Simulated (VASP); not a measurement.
# Sr3Li (Fm-3m) in VASP: a series of runs, part 2 of 3

VASP 6.6.1. Earlier steps stand in the parts before.

## Step 3: Single point, PBEsol

This run uses another cell than the first one, of 45.40 Å³/atom.

File INCAR:

```
SYSTEM = Sr3Li
PREC = Accurate
ENCUT = 520
EDIFF = 1E-6
ISMEAR = 0
SIGMA = 0.1
LREAL = .FALSE.
LASPH = .TRUE.
NELM = 80
ALGO = Normal
ISIF = 2
LWAVE = .FALSE.
LCHARG = .FALSE.
GGA = PS
NBANDS = 24
```

File KPOINTS:

```
regular mesh
0
G
  5 5 5
  0 0 0
```

File POSCAR:

```
Sr3Li
1.0
    0.0000000000      4.4946561634      4.4946561634
    4.4946561634      0.0000000000      4.4946561634
    4.4946561634      4.4946561634      0.0000000000
Li Sr
1 3
Direct
    0.0000000000      0.0000000000      0.0000000000
    0.5000000000      0.5000000000      0.5000000000
    0.2500000000      0.2500000000      0.2500000000
    0.7500000000      0.7500000000      0.7500000000
```

Potentials or basis: VASP PAW PBE potentials, release 64 (Li_sv, Sr_sv).

Command:

```
$ cat potpaw_PBE.64/Li_sv/POTCAR potpaw_PBE.64/Sr_sv/POTCAR > POTCAR
$ mpirun -np 1 vasp_std > vasp.out
```

OUTCAR:

```text
SYSTEM = Sr3Li
   PREC = Accurate
   ENCUT = 520
   EDIFF = 1E-6
   ISMEAR = 0
   LREAL = .FALSE.
   LASPH = .TRUE.
   NELM = 80
   ISIF = 2
   GGA = PS

 ion  position               nearest neighbor table
   1  0.000  0.000  0.000-
   2  0.500  0.500  0.500-   3 3.89   3 3.89   3 3.89   3 3.89   4 3.89   4 3.89   4 3.89   4 3.89

   3  0.250  0.250  0.250-   2 3.89   2 3.89   2 3.89   2 3.89   4 4.49   4 4.49   4 4.49   4 4.49
                             4 4.49   4 4.49
   4  0.750  0.750  0.750-   2 3.89   2 3.89   2 3.89   2 3.89   3 4.49   3 4.49   3 4.49   3 4.49
                             3 4.49   3 4.49

  LATTYP: Found a face centered cubic cell.
 ALAT       =     8.9893123268

  Lattice vectors:

 A1 = (   0.0000000000,   4.4946561634,   4.4946561634)
 A2 = (   4.4946561634,   0.0000000000,   4.4946561634)
 A3 = (   4.4946561634,   4.4946561634,   0.0000000000)

Analysis of symmetry for initial positions (statically):
=====================================================================
 Subroutine PRICEL returns:
 Original cell was already a primitive cell.

 Routine SETGRP: Setting up the symmetry group for a
 face centered cubic supercell.

 Subroutine GETGRP returns: Found 48 space group operations
 (whereof 48 operations were pure point group operations)
 out of a pool of 48 trial point group operations.

The static configuration has the point symmetry O_h .

Analysis of symmetry for dynamics (positions and initial velocities):
=====================================================================
 Subroutine PRICEL returns:
 Original cell was already a primitive cell.

 Routine SETGRP: Setting up the symmetry group for a
 face centered cubic supercell.

 Subroutine GETGRP returns: Found 48 space group operations
 (whereof 48 operations were pure point group operations)
 out of a pool of 48 trial point group operations.

The dynamic configuration has the point symmetry O_h .

 Subroutine INISYM returns: Found 48 space group operations
 (whereof 48 operations are pure point group operations),
 and found     1 'primitive' translations

----------------------------------------------------------------------------------------

                                     Primitive cell

  volume of cell :     181.6015

  direct lattice vectors                    reciprocal lattice vectors
     0.000000000  4.494656163  4.494656163    -0.111243215  0.111243215  0.111243215
     4.494656163  0.000000000  4.494656163     0.111243215 -0.111243215  0.111243215
     4.494656163  4.494656163  0.000000000     0.111243215  0.111243215 -0.111243215

  length of vectors
     6.356403704  6.356403704  6.356403704     0.192678900  0.192678900  0.192678900

  position of ions in fractional coordinates (direct lattice)
     0.000000000  0.000000000  0.000000000
     0.500000000  0.500000000  0.500000000
     0.250000000  0.250000000  0.250000000
     0.750000000  0.750000000  0.750000000

  ion indices of the primitive-cell ions
   primitive index   ion index
                 1           1
                 2           2
                 3           3
                 4           4

[... 21 lines left out ...]
 Subroutine IBZKPT returns following result:
 ===========================================

 Found     10 irreducible k-points:

 Following reciprocal coordinates:
            Coordinates               Weight
  0.000000  0.000000  0.000000      1.000000
  0.200000  0.000000  0.000000      8.000000
  0.400000  0.000000  0.000000      8.000000
  0.200000  0.200000  0.000000      6.000000
  0.400000  0.200000  0.000000     24.000000
 -0.400000  0.200000  0.000000     24.000000
 -0.200000  0.200000  0.000000     12.000000
  0.400000  0.400000  0.000000      6.000000
 -0.400000  0.400000  0.000000     12.000000
 -0.400000  0.400000  0.200000     24.000000
   k-points           NKPTS =     10   k-points in BZ     NKDIM =     10   number of bands    NBANDS=     24
   number of dos      NEDOS =    301   number of ions     NIONS =      4
   total plane-waves  NPLWV = 110592
   dimension x,y,z NGX =    48 NGY =   48 NGZ =   48
   dimension x,y,z NGXF=    96 NGYF=   96 NGZF=   96
   ions per type =               1   3
   NGX,Y,Z   is equivalent  to a cutoff of  12.55, 12.55, 12.55 a.u.
   NGXF,Y,Z  is equivalent  to a cutoff of  25.11, 25.11, 25.11 a.u.
 SYSTEM =  Sr3Li
   PREC   = accura    normal or accurate (medium, high low for compatibility)
   ISTART =      0    job   : 0-new  1-cont  2-samecut
   ICHARG =      2    charge: 1-file 2-atom 10-const
   ISPIN  =      1    spin polarized calculation?
   LNONCOLLINEAR =      F non collinear calculations
   LSORBIT =      F    spin-orbit coupling
   LASPH  =      T    aspherical Exc in radial PAW
   ENCUT  =  520.0 eV  38.22 Ry    6.18 a.u.  11.82 11.82 11.82*2*pi/ulx,y,z
   NELM   =     80;   NELMIN=  2; NELMDL= -5     # of ELM steps
   EDIFF  = 0.1E-05   stopping-criterion for ELM
   LREAL  =      F    real-space projection
   EDIFFG = 0.1E-04   stopping-criterion for IOM
   NSW    =      0    number of steps for IOM
   IBRION =     -1    ionic relax: 0-MD 1-quasi-New 2-CG
   NFREE  =      0    steps in history (QN), initial steepest desc. (CG)
   ISIF   =      2    stress and relaxation
   ISYM   =      2    0-nonsym 1-usesym 2-fastsym
   POTIM  = 0.5000    time-step for ionic-motion
   TEBEG  =    0.0;   TEEND  =   0.0 temperature during run
   PSTRESS=    0.0 pullay stress
   NELECT =      33.0000    total number of electrons
   NUPDOWN=      -1.0000    fix difference up-down
   EMIN   =  10.00;   EMAX   =-10.00  energy-range for DOS
   EFERMI =   0.00;   METHOD = LEGACY
   ISMEAR =     0;   SIGMA  =   0.10  broadening in eV -4-tet -1-fermi 0-gaus
   EFERMI_NEDOS =   21; number of points for ismear=-14 and -15
   IALGO  =     38    algorithm
   IMIX   =      4    mixing-type and parameters
     AMIX     =   0.40;   BMIX     =  1.00
     AMIX_MAG =   1.60;   BMIX_MAG =  1.00
  volume/ion in A,a.u.               =      45.40       306.38
  Fermi-wavevector in a.u.,A,eV,Ry     =   0.927270  1.752287 11.698700  0.859830
  Thomas-Fermi vector in A             =   2.053322
   LORBIT       =      0    0 simple, 1 ext, 2 COOP (PROOUT), +10 PAW based schemes
   GGA     = PS    functional components
   LHFCALC =     F    Hartree Fock is set to
   AEXX    =    0.0000 exact exchange contribution
   IVDW    =     0    specifies the selected vdW correction
   LEPSILON=     F    determine dielectric tensor
   LRPA    =     F    only Hartree local field effects (RPA)
 non-spin polarized calculation
 Gauss-broadening in eV      SIGMA  =   0.10
  energy-cutoff  :      520.00
  volume of cell :      181.60
 maximum number of plane-waves:      4910
   NGX = 23   NGY = 23   NGZ = 23

 number of electron      33.0000008 magnetization

 Free energy of the ion-electron system (eV)
  ---------------------------------------------------
  ext. energy  EPLUGINS =         0.00000000
  ---------------------------------------------------
  free energy    TOTEN  =        -7.08390092 eV

  energy without entropy =       -7.04206805  energy(sigma->0) =       -7.06298448

 E-fermi :   1.4318     XC(G=0):  -7.4415

 val. band max:        1.4313119895   @ k =  -0.2000   0.2000   0.0000
 cond. band min:       1.4342231516   @ k =  -0.4000   0.2000   0.0000
 fundamental gap:      0.0029111620
 Fermi energy:         1.4318160904

 k-point     1 :       0.0000    0.0000    0.0000
  band No.  band energies     occupation
      1     -44.8466      2.00000
      2     -35.0374      2.00000
      3     -34.9878      2.00000
      4     -34.9828      2.00000
      5     -17.1186      2.00000
      6     -17.1186      2.00000
[... 259 lines left out ...]
     23       3.4072      0.00000
     24       3.6827      0.00000

------------------------ aborting loop because EDIFF is reached ----------------------------------------

  FORCE on cell =-STRESS in cart. coord.  units (eV):
  Direction    XX          YY          ZZ          XY          YZ          ZX
  --------------------------------------------------------------------------------------
  -------------------------------------------------------------------------------------
  Total        0.0645033      0.0645033      0.0645033      0.0000000     -0.0000000      0.0000000
  in kB        0.5690795      0.5690795      0.5690795      0.0000000     -0.0000000      0.0000000
  external PRESSURE =       0.5690795 kB  Pullay stress =       0.0000000 kB

 VOLUME and BASIS-vectors are now :
 -----------------------------------------------------------------------------
  energy-cutoff  :      520.00
  volume of cell :      181.60
      direct lattice vectors                 reciprocal lattice vectors
     0.000000000  4.494656163  4.494656163    -0.111243215  0.111243215  0.111243215
     4.494656163  0.000000000  4.494656163     0.111243215 -0.111243215  0.111243215
     4.494656163  4.494656163  0.000000000     0.111243215  0.111243215 -0.111243215

 POSITION                                       TOTAL-FORCE (eV/Angst)
 -----------------------------------------------------------------------------------
      0.00000      0.00000      0.00000         0.000000      0.000000      0.000000
      4.49466      4.49466      4.49466         0.000000      0.000000      0.000000
      2.24733      2.24733      2.24733        -0.000000     -0.000000     -0.000000
      6.74198      6.74198      6.74198         0.000000      0.000000      0.000000
 -----------------------------------------------------------------------------------
    total drift:                               -0.000000     -0.000000     -0.000000

  FREE ENERGIE OF THE ION-ELECTRON SYSTEM (eV)
  ---------------------------------------------------
  free  energy   TOTEN  =        -7.0839009189 eV

  energy  without entropy=       -7.0420680508  energy(sigma->0) =       -7.06298448
```

OSZICAR:

```text
N       E                     dE             d eps       ncg     rms          rms(c)
DAV:   1     0.196703602908E+03    0.19670E+03   -0.13896E+04   480   0.117E+03
DAV:   2     0.115135813757E+02   -0.18519E+03   -0.17998E+03   560   0.281E+02
DAV:   3    -0.600161011348E+01   -0.17515E+02   -0.17238E+02   840   0.577E+01
DAV:   4    -0.708828689168E+01   -0.10867E+01   -0.10817E+01   680   0.155E+01
DAV:   5    -0.712834746515E+01   -0.40061E-01   -0.40057E-01   728   0.284E+00    0.208E+01
DAV:   6    -0.709809875772E+01    0.30249E-01   -0.47420E-02   688   0.146E+00    0.120E+01
DAV:   7    -0.708310041240E+01    0.14998E-01   -0.72420E-02   768   0.170E+00    0.557E-01
DAV:   8    -0.708379658873E+01   -0.69618E-03   -0.60288E-03   696   0.356E-01    0.231E-01
DAV:   9    -0.708388160564E+01   -0.85017E-04   -0.39358E-04   784   0.113E-01    0.103E-01
DAV:  10    -0.708390074984E+01   -0.19144E-04   -0.33528E-05   728   0.400E-02    0.290E-02
DAV:  11    -0.708390091892E+01   -0.16907E-06   -0.42293E-06   624   0.106E-02
   1 F= -.70839009E+01 E0= -.70629845E+01  d E =-.418329E-01
```

stdout:

```text
POSCAR found type information on POSCAR LiSr
 POSCAR found :  2 types and       4 ions
 scaLAPACK will be used
 -----------------------------------------------------------------------------
|                                                                             |
|                                                                             |
|     You enforced a specific xc type in the INCAR file but a different       |
|     I HOPE YOU KNOW WHAT YOU ARE DOING!                                     |
|                                                                             |
 -----------------------------------------------------------------------------

 LDA part: xc-table for (Slater+PW92), standard interpolation
 POSCAR, INCAR and KPOINTS ok, starting setup
 FFT: planning ... GRIDC
 FFT: planning ... GRID_SOFT
 FFT: planning ... GRID
 WAVECAR not read
 entering main loop
```

It took 22 s on 1 thread of Intel Xeon 6975P-C (Granite Rapids), shared host; peak memory 0.32 GiB.

What came out:

| Item | Value |
| --- | --- |
| Free energy | -7.0839 eV |
| Band gap on the k mesh | zero (an odd number of electrons rules out a gap without spin polarisation) |

Caveat: the cutoff is under 1.25 times the usual one of these potentials, so pressure, stress and relaxed cells hold a basis-set (Pulay) error; the PAW data sets were made with another functional, which shifts forces and pressure a little.

(Continued in part 3 of 3.)
